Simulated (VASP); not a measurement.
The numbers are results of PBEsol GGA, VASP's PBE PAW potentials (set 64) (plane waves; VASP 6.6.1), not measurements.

VASP input:

**POSCAR**
```
PbSe
6.2195130
  0.0000000000   0.5000000157   0.5000000157
  0.5000000157   0.0000000000   0.5000000157
  0.5000000157   0.5000000157   0.0000000000
Pb Se
1 1
Direct
  0.0000000000   0.0000000000   0.0000000000
  0.5000000000   0.5000000000   0.5000000000
```

### KPOINTS
```
Automatic mesh
0
Gamma
8 8 8
0 0 0
```

INCAR:
```
SYSTEM  =  PbSe
PREC  =  Accurate; ENCUT  =  400; LREAL  =  .FALSE.
LASPH  =  .TRUE.
EDIFF  =  1E-7; NELM  =  100; ALGO  =  Normal
LMAXMIX  =  4
ISMEAR  =  0; SIGMA  =  0.05
GGA  =  PS
ISIF  =  2
LWAVE  =  .TRUE.; LCHARG  =  .FALSE.; LORBIT  =  11
```

File KPOINTS_OPT:
```
k-points along high-symmetry lines
16
Line-mode
Reciprocal
  0.000000   0.000000   0.000000 ! GAMMA
  0.500000   0.000000   0.500000 ! X

  0.500000   0.000000   0.500000 ! X
  0.625000   0.250000   0.625000 ! U

  0.375000   0.375000   0.750000 ! K
  0.000000   0.000000   0.000000 ! GAMMA

  0.000000   0.000000   0.000000 ! GAMMA
  0.500000   0.500000   0.500000 ! L

  0.500000   0.500000   0.500000 ! L
  0.500000   0.250000   0.750000 ! W

  0.500000   0.250000   0.750000 ! W
  0.500000   0.000000   0.500000 ! X
```

POTCAR, in this order: Pb_d Se (PBE.64 set). Program: vasp_std.

Output of the run:

**OSZICAR**
```
       N       E                     dE             d eps       ncg     rms          rms(c)
DAV:   1     0.142854399140E+03    0.14285E+03   -0.83893E+03   818   0.118E+03
DAV:   2     0.232113060752E+01   -0.14053E+03   -0.13786E+03   866   0.317E+02
DAV:   3    -0.894750562056E+01   -0.11269E+02   -0.11197E+02  1082   0.972E+01
DAV:   4    -0.917700964284E+01   -0.22950E+00   -0.22942E+00   882   0.170E+01
DAV:   5    -0.918488868811E+01   -0.78790E-02   -0.78790E-02  1052   0.302E+00    0.259E+00
DAV:   6    -0.889473513624E+01    0.29015E+00   -0.79591E-01  1166   0.709E+00    0.141E+00
DAV:   7    -0.888814966553E+01    0.65855E-02   -0.11239E-01   924   0.190E+00    0.779E-01
DAV:   8    -0.888892687844E+01   -0.77721E-03   -0.12061E-02   920   0.138E+00    0.149E-01
DAV:   9    -0.888848519786E+01    0.44168E-03   -0.24800E-03  1174   0.509E-01    0.550E-02
DAV:  10    -0.888853058385E+01   -0.45386E-04   -0.15711E-04   878   0.910E-02    0.167E-02
DAV:  11    -0.888852997012E+01    0.61372E-06   -0.25385E-05  1118   0.597E-02    0.293E-03
DAV:  12    -0.888853004013E+01   -0.70007E-07   -0.18626E-06  1004   0.161E-02    0.912E-04
DAV:  13    -0.888853002574E+01    0.14392E-07   -0.51413E-08   652   0.274E-03
   1 F= -.88885300E+01 E0= -.88885300E+01  d E =-.172628E-08
       N       E                     dE             ncg
       N       E                     dE             ncg
       N       E                     dE             ncg
       N       E                     dE             ncg
```

### OUTCAR
```
------------------------ aborting loop because EDIFF is reached ----------------------------------------
  FORCE on cell =-STRESS in cart. coord.  units (eV):
  Direction    XX          YY          ZZ          XY          YZ          ZX
  --------------------------------------------------------------------------------------
  Total       -1.0204529     -1.0204529     -1.0204529      0.0000000      0.0000000      0.0000000
  in kB      -27.1828096    -27.1828096    -27.1828096      0.0000000      0.0000000      0.0000000
  external PRESSURE =     -27.1828096 kB  Pullay stress =       0.0000000 kB
  volume of cell :       60.15
      direct lattice vectors                 reciprocal lattice vectors
     0.000000000  3.109756597  3.109756597    -0.160784288  0.160784288  0.160784288
     3.109756597  0.000000000  3.109756597     0.160784288 -0.160784288  0.160784288
     3.109756597  3.109756597  0.000000000     0.160784288  0.160784288 -0.160784288
  FREE ENERGIE OF THE ION-ELECTRON SYSTEM (eV)
  ---------------------------------------------------
  free  energy   TOTEN  =        -8.8885300257 eV

  energy  without entropy=       -8.8885300240  energy(sigma->0) =       -8.88853002

 total charge

# of ion       s       p       d       tot
------------------------------------------
    1        1.464   0.516   9.834  11.814
    2        1.468   2.300   0.015   3.783
--------------------------------------------------
tot          2.932   2.816   9.849  15.597
```
(Selected blocks of OUTCAR.)

The compound is PbSe in the rock salt structure. This cell is one point of a volume scan, at 1.06 of the reference volume.
